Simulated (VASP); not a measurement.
Level of theory: PBEsol GGA, VASP's PBE PAW potentials (set 64) (plane waves; VASP 6.6.1).

VASP input:

**POSCAR**
```
HfS2
1
    1.7943541318    -3.0768331915    -0.0000000000
    1.7943541318     3.0768331915     0.0000000000
    0.0000000000     0.0000000000     5.8483735364
Hf S
1 2
Direct
  0.0000000000   0.0000000000   1.0000000000
  0.3333330000   0.6666670000   0.2447732326
  0.6666670000   0.3333330000   0.7552267674
```

**INCAR**
```
! general
SYSTEM =HfS2
PREC   =Accurate
ENCUT  =480
LREAL  =.FALSE.
LASPH  =.TRUE.

! electronic loop
EDIFF  =1E-7
NELM   =100
ALGO   =Normal
LMAXMIX=6

! smearing
ISMEAR =0
SIGMA  =0.05

! functional
GGA    =PS

! ions
IBRION =2
NSW    =30
ISIF   =2
EDIFFG =-0.01

! output
LWAVE  =.FALSE.
LCHARG =.FALSE.
```

File KPOINTS:
```
Automatic mesh
0
Gamma
8 8 4
0 0 0
```

POTCAR, in this order: Hf_pv S (PBE.64 set). Program: vasp_std.

Without a dispersion term in the relaxation, distances and binding between the weakly bound layers, chains or molecules are unreliable, and so is what depends on them.

### Question
What does the run give for the energy per atom (σ→0)?

### Answer

- energy per atom (σ→0): -8.020 eV/atom

OSZICAR:
```
...
DAV:   3    -0.240593485078E+02   -0.15069E-07   -0.43903E-07  2998   0.452E-03
   4 F= -.24059349E+02 E0= -.24059349E+02  d E =-.652438E-02
       N       E                     dE             d eps       ncg     rms          rms(c)
DAV:   1    -0.240593576147E+02   -0.91220E-05   -0.92995E-04  2417   0.156E-01    0.295E-02
DAV:   2    -0.240593610924E+02   -0.34777E-05   -0.40600E-05  3383   0.407E-02    0.201E-02
DAV:   3    -0.240593607667E+02    0.32569E-06   -0.75000E-07  3104   0.638E-03    0.116E-02
DAV:   4    -0.240593607235E+02    0.43256E-07   -0.59819E-07  3236   0.481E-03
   5 F= -.24059361E+02 E0= -.24059361E+02  d E =-.122157E-04
```

The compound is HfS2 in the 1T layered structure. This cell was strained or had an atom moved on purpose. Symmetry was kept, so distortions that lower it aren't found.
